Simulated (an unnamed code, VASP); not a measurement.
# Cross-check of SiTe2 between VASP and the unnamed code, part 2 of 2

Wanted: the spread between two codes on one cell, functional and k mesh. The cell is taken from a series of runs on this material, whose earlier steps may have relaxed, scaled, displaced or heated it; both programs get it as it stands.

VASP 6.6.1 and the unnamed code.

So far: The structure; VASP: zone-centre phonons, PBEsol.

### 3. The unnamed code: zone-centre phonons, PBEsol

Level of this step: the unnamed code beside VASP: Kohn-Sham DFT, plane waves, PBEsol (unnamed code).

The unnamed code runs on its PAW soft_1 files.

The same cell, functional, mesh and smearing now go to the unnamed code, which takes its cutoff from its data sets.

input.yaml

```yaml
crystal:
  lattice:
    - [3.6274177137, 0.0, 0.0]
    - [-1.8137088568, 3.1414358902, 0.0]
    - [0.0, 0.0, 30.424]
  atoms:
    - { symbol: Si, position: [0.0, 0.0, 0.328687878] }
    - { symbol: Te, position: [0.3333333333, 0.6666666667, 0.382757262] }
    - { symbol: Te, position: [0.6666666667, 0.3333333333, 0.274618494] }
  periodic: [true, true, false]
kpoints:
  mp_grid: { grid: [15, 15, 1] }
hamiltonian:
  xc: pbesol
  pseudopotentials: { kind: paw, paw: { folder: soft_1 }, xc_functional: pbe }
scf:
  occupations: { method: methfessel_paxton, width: 0.2 }
output:
  eigenvalues: true
phonons:
  method: dfpt
```

Launch:

```console
dft run input.yaml --threads 8 --pin off --max-ram 16384MiB --backend cpu --events-out ev --progress --plain --runs-dir out
```

Numbers of over 12 decimals in the logs are rounded to 6 here.

Output:

```text
Warning: crystal.symmetry: narrowed to the stabiliser of the run's FFT grids — unitary ops 12 → 6. A phonons.method: dfpt run fills in the rows of the dynamical matrix that it does not solve by its symmetry operations, which is exact only for operations that map its FFT grids onto themselves: filled in by any other, the frequencies could depend on the order in which like atoms are typed, or, by more than the grids' own error, on where the crystal sits among the grids' points. Excluded: 6 operations. The run can therefore solve more perturbations, solve them on more k-points, or both, and cost more. [rest of the remark cut]
Engine: dft, aarch64-unknown-linux-gnu
Pseudopotentials: kind: paw
Pseudopotential: Si, paw, valence charge 4, recommended cutoff 420 eV (normal), soft_1/Si.paw
Pseudopotential: Te, paw, valence charge 16, recommended cutoff 420 eV (normal), soft_1/Te.paw
Functional definition: PBEsol
  exchange = pbesol_x
  correlation = pbesol_c
Crystal: 3 atoms, lattice volume = 346.691 Å³
Basis set: ecut = 420 eV, 6653 PW (Γ), exchange–correlation on 50×50×432 points (8 copies of the dense FFT grid, shifted against one another)
Bands: 22, of which v1, the nominal top of the filled ones, is band 18 counted from 1 (17 counted from 0)
Symmetry: 12 space group operations
k-points: 64 of 225 (irreducible under 2 space group operations, time reversal used)
Non-local potential: Si, projectors of the file, l = 0: 2, l = 1: 2, l = 2: 1
Non-local potential: Te, projectors of the file, l = 0: 2, l = 1: 2, l = 2: 2, l = 3: 1
PAW form: soft (Blöchl's): semilocal exchange-correlation on the pseudo side does not see the compensation charge
PAW frozen core: Si, regenerated for the run's functional, and the local potential with it (the file was generated under x = pbe(κ = 0.804, μ = 0.219515), c = pbe(β = 0.066725))
PAW frozen core: Te, regenerated for the run's functional, and the local potential with it (the file was generated under x = pbe(κ = 0.804, μ = 0.219515), c = pbe(β = 0.066725))
PAW one-centre angular grid: Si, 110 points (default); XC on 64 Gauss nodes
PAW one-centre angular grid: Te, 590 points (default); XC on 64 Gauss nodes
Initial density: superposition of atomic densities (neutral atoms: chi_scale 0, normalization atom)
Initial wavefunctions: pseudopotential atomic-orbital guess
Functional: x = pbesol(κ = 0.804, μ = 0.123457), c = pbesol(β = 0.046)
iter 1 solved again at ethr=2.26e-3 eV; its pass at ethr=3.10e-3 eV (dr2=8.13e-1 eV) is discarded
SCF iter   1: F=—  HF=-14424.660859 eV  |F-HF|=—  |Δ(HF+E_count)|=         —  Δρ=1.04e-2  dr2=8.33e-1  ethr=2.26e-3  ⟨swp⟩=1.6  Hψ=14526  notcnv=0
preconditioner: auto → LDOS  [metal: Δε(μ)=0.057 eV  Ē_g=8.798 eV  σ=0.200 eV  W_gap=0.23  n_scr=18 (ndim 8)  ℏωp=8.0 eV  f_vac=0.744  D(μ)=1.44/eV (n_scr^D=8)  β→1.0]
SCF iter   2: F=—  HF=-14424.563681 eV  |F-HF|=—  |Δ(HF+E_count)|=   9.72e-2  S|Δr|=    0.00e0  Δρ=5.13e-3  dr2=3.60e-1  ethr=2.26e-3  ⟨swp⟩=5.3  Hψ=4391  notcnv=0
SCF iter   3: F=—  HF=-14424.500278 eV  |F-HF|=—  |Δ(HF+E_count)|=   6.34e-2  S|Δr|=    0.00e0  Δρ=1.85e-3  dr2=2.76e-2  ethr=1.00e-3  ⟨swp⟩=3.5  Hψ=3940  notcnv=0
SCF iter   4: F=—  HF=-14424.494580 eV  |F-HF|=—  |Δ(HF+E_count)|=   5.70e-3  S|Δr|=    0.00e0  Δρ=3.31e-4  dr2=7.04e-4  ethr=7.65e-5  ⟨swp⟩=3.9  Hψ=3100  notcnv=0
SCF iter   5: F=—  HF=-14424.494510 eV  |F-HF|=—  |Δ(HF+E_count)|=   7.04e-5  S|Δr|=    0.00e0  Δρ=6.28e-5  dr2=1.76e-5  ethr=1.96e-6  ⟨swp⟩=3.8  Hψ=3247  notcnv=0
SCF iter   6: F=—  HF=-14424.494506 eV  |F-HF|=—  |Δ(HF+E_count)|=   3.36e-6  S|Δr|=    0.00e0  Δρ=1.60e-5  dr2=4.99e-7  ethr=4.88e-8  ⟨swp⟩=3.2  Hψ=3197  notcnv=0
SCF iter   7: F=—  HF=-14424.494550 eV  |F-HF|=—  |Δ(HF+E_count)|=   4.36e-5  S|Δr|=    0.00e0  Δρ=3.77e-6  dr2=5.93e-8  ethr=1.38e-9  ⟨swp⟩=3.8  Hψ=3602  notcnv=0
SCF iter   8: F=—  HF=-14424.494550 eV  |F-HF|=—  |Δ(HF+E_count)|=   3.07e-8  S|Δr|=    0.00e0  Δρ=4.18e-7  dr2=5.30e-10  ethr=1.65e-10  ⟨swp⟩=2.7  Hψ=2882  notcnv=0
SCF iter   9: F=—  HF=-14424.494550 eV  |F-HF|=—  |Δ(HF+E_count)|=   4.94e-9  S|Δr|=    0.00e0  Δρ=1.06e-7  dr2=6.02e-11  ethr=1.47e-12  ⟨swp⟩=4.3  Hψ=3540  notcnv=0
SCF iter  10: F=-14424.494550 eV  HF=-14424.494550 eV  |F-HF|=6.91e-11  |Δ(HF+E_count)|=  9.59e-10  S|Δr|=    0.00e0  Δρ=2.17e-8  dr2=2.53e-12  ethr=1.00e-12  ⟨swp⟩=15.6  Hψ=11601  notcnv=0
SCF 1 converged in 10 iterations: F = -14424.494550 eV  dr2 = 2.53e-12
  greatest PAW one-centre occupation: 0.998 electrons in one spin orbital (limit 2), on the Te atom at site 2 (counted from 0), in its partial waves of l = 2
DFPT response loops at Γ: preconditioner auto → none (partly filled bands, converged f_vac=0.749); β = 0.50; Broyden in place of MSR1
SCF converged after 10 iterations
Stability not checked: this state was not tested for a lower state beside it, because cold or Methfessel-Paxton smearing, or corrected tetrahedra, fill the levels in a way that the test cannot read (fill_not_monotonic; see scf.lower_state_search)
Free energy (F): -14424.494550 eV
Harris-Foulkes:  -14424.494550 eV  (|F-HF|=6.91e-11)
Internal energy: -14424.492884 eV  (E = F + TS)
E sigma→0 (E₀):  -14424.494134 eV
Entropy (-TS):   -0.001666 eV (-0.555 meV/atom)
Fermi energy:    -4.526343 eV
Step filling:    the computed levels leave a gap of 0.0000 eV = 0.0 smearing widths at the electron count; against every level under it full and every level over it empty, smearing changes F+E_penalty+E_count by -0.723 meV and its σ→0 estimate by -0.306 meV
--- Per-component energies (eV) ---
  E_band       = -988.537019
  E_kinetic    = 389.650638
  E_local      = -62090.769330  (includes V_loc(G=0)·N_el)
  E_nonlocal   = 158.721036
  E_hartree    = 30800.848662
  E_xc         = -300.630794
  E_vxc        = -253.764791  (∫ρ·V_xc dr)
  E_paw        = -9684.672928  (= ΣΔE_a)
  E_vpaw       = -794.071878  (= ΣTr[D̂ρ^β])
  E_aug_tail   = 0.000206  (compensation charges beyond the density's cutoff)
  E_ewald      = 26301.578443
  E_core_change = 0.781183  (= ΣΔE_core)
  E_smearing   = -0.001666  (= −TS)
  E_closure    = -0.000000  (closes the sum)
  Σ components = -14424.494550   (vs F -14424.494550, Δ=0.00e0)
--- Band table (eV; the first three rows and the last of 64) ---
  k-point 0: bands = [... 14 lower, -4.8586, -4.8586, -4.2759, -4.2759, -2.7006, -1.0359, -1.0359, -0.9645]
  k-point 1: bands = [... 14 lower, -5.6102, -5.1660, -4.6254, -4.1368, -2.3374, -1.3137 (-1.3137°), -0.9599, -0.6348]
  k-point 2: bands = [... 14 lower, -6.8514, -5.6816, -5.5132, -4.1079, -2.3660, -1.4416 (-1.4416°), -0.7088, -0.3463]
  k-point 63: bands = [... 14 lower, -8.8114, -7.9509, -7.0233, -5.7523, -3.4908, -1.7768, -0.0796, 0.4732]
  ° read free of the cell's end (the report's vacuum.weakly_bound_levels)
--- Phonons (Γ-DFPT): 6 representative perturbations + reference, on 64 of 225 k-points (Σ response iterations 22) ---
  ASR residual: 3.446e-5 → 0.000e0 eV/Å²; symmetrization residual: 9.009e-6 eV/Å²
  The last average, over the group as it would stand without the narrowing to the FFT grids, took up to 7.223e-7 eV/Å² of the zone centre's force constants
  ASR residual per site (eV/Å²): 2.21e-5 3.45e-5 3.29e-5
  Γ frequencies (cm⁻¹): 0.00 0.00 0.00 86.41 86.41 149.56 216.36 216.36 301.73
  non-analytic LO–TO correction: not included (Born effective charges unavailable; polar crystals: no LO–TO splitting at Γ)
```

Wall time 43 s (8 threads of Arm Neoverse V2, shared host); peak memory 2 GiB.

### 4. Side by side

Known differences besides the potentials themselves: the unnamed code cuts the interaction across the vacuum, VASP repeats the sheet without a dipole correction; the data sets hold 36 valence electrons in the unnamed code (on its PAW soft_1 files) and 16 in VASP; the cutoff is 420 eV in the unnamed code and 500 eV in VASP; the unnamed code makes its cores anew for this functional, VASP keeps those of its PBE data sets. Total energies have different zeros and are not compared.

Both answers:

| quantity | unnamed code | VASP | difference |
| --- | --- | --- | --- |
| optical mode 1 to 2 (cm⁻¹) | 86.4 | 87.3 | -0.97 % |
| optical mode 3 (cm⁻¹) | 149.6 | 150.6 | -0.66 % |
| optical mode 4 to 5 (cm⁻¹) | 216.4 | 219.9 | -1.60 % |
| optical mode 6 (cm⁻¹) | 301.7 | 305.4 | -1.19 % |

Modes are paired by rising frequency, not by their patterns, so a pair may set unlike modes beside each other; they are those without the splitting of longitudinal modes. Where the cell holds vacuum, a pressure given here is an average over it and none of the material.

### 5. Results

```yaml
r_m_s_difference_of_the_optical_zone_centre_modes_each_program_s_sorted_by_frequency_zone_centre_phonons_pbesol: 2.6 cm⁻¹
difference_in_optical_mode_4_to_5_zone_centre_phonons_pbesol: -1.6 %
```

The r.m.s. difference of the optical zone-centre modes, each program's sorted by frequency is 2.6 cm⁻¹ (zone-centre phonons, PBEsol). The data sets hold unlike numbers of valence electrons (36 in the unnamed code and 16 in VASP), so part of the differences may come from the potentials. Among the rows given in per cent, the largest difference of the zone-centre phonons, PBEsol pair is in optical mode 4 to 5, -1.6 %. How closely two codes agree says nothing of how well the functional describes the real material.

[Lines on the potential files, build, host, timing and source positions are cut from VASP's logs without a mark.]

[Logs are printed without paths, hosts, clocks, repeated set-up lines and the standing remarks that a program may print on its own settings, such as how far it seeks lower states.]

[Hosts, paths, dates, database ids (printed as entryN), source tags and the programs' standing remarks are cut or masked in the printed files.]

[VASP runs that did not converge can be left out without a line of their own.]
